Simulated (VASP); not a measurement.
OSZICAR of a VASP run on TaC (rock salt):

OSZICAR:
```
       N       E                     dE             d eps       ncg     rms          rms(c)
DAV:   1     0.797572757884E+02    0.79757E+02   -0.83161E+03  1584   0.132E+03
DAV:   2    -0.184070115555E+02   -0.98164E+02   -0.94680E+02  1827   0.314E+02
DAV:   3    -0.219249545866E+02   -0.35179E+01   -0.34395E+01  2055   0.520E+01
DAV:   4    -0.219822559393E+02   -0.57301E-01   -0.57010E-01  1900   0.595E+00
DAV:   5    -0.219833863502E+02   -0.11304E-02   -0.11308E-02  2103   0.622E-01    0.221E+01
DAV:   6    -0.183228677100E+02    0.36605E+01   -0.19911E+01  1731   0.331E+01    0.786E+00
DAV:   7    -0.182449564998E+02    0.77911E-01   -0.47976E-01  1802   0.586E+00    0.513E+00
DAV:   8    -0.182251128037E+02    0.19844E-01   -0.89159E-02  1707   0.289E+00    0.527E-01
DAV:   9    -0.182233223602E+02    0.17904E-02   -0.16448E-02  1817   0.813E-01    0.240E-01
DAV:  10    -0.182230495330E+02    0.27283E-03   -0.27275E-03  1836   0.442E-01    0.369E-02
DAV:  11    -0.182230268254E+02    0.22708E-04   -0.10872E-04  1915   0.106E-01    0.201E-02
DAV:  12    -0.182230239517E+02    0.28737E-05   -0.20733E-05  1918   0.451E-02    0.865E-03
DAV:  13    -0.182230235990E+02    0.35263E-06   -0.56284E-07   876   0.977E-03
   1 F= -.18223024E+02 E0= -.18222687E+02  d E =-.100920E-02
```

Which electronic solver shows in the log?

It is blocked Davidson (ALGO = Normal, or the opening steps of other solvers). The INCAR had ALGO = Normal.

Can the final energy be trusted as converged?

Self-consistency was reached. It stopped with EDIFF = 1E-6, NELM = 100 (optB88-vdW, plane waves, VASP's PBE PAW potentials (set 64)).

The compound is TaC in the rock salt structure. The cell was not relaxed at this level. The run is one of a series of settings (AGGAC = 0.0, GGA = BO, LUSE_VDW = .TRUE., PARAM1 = 0.1833333333, PARAM2 = 0.22 against the base run), some of them coarse on purpose. The electron count is odd and the run is not spin-polarised, which forces a metal.
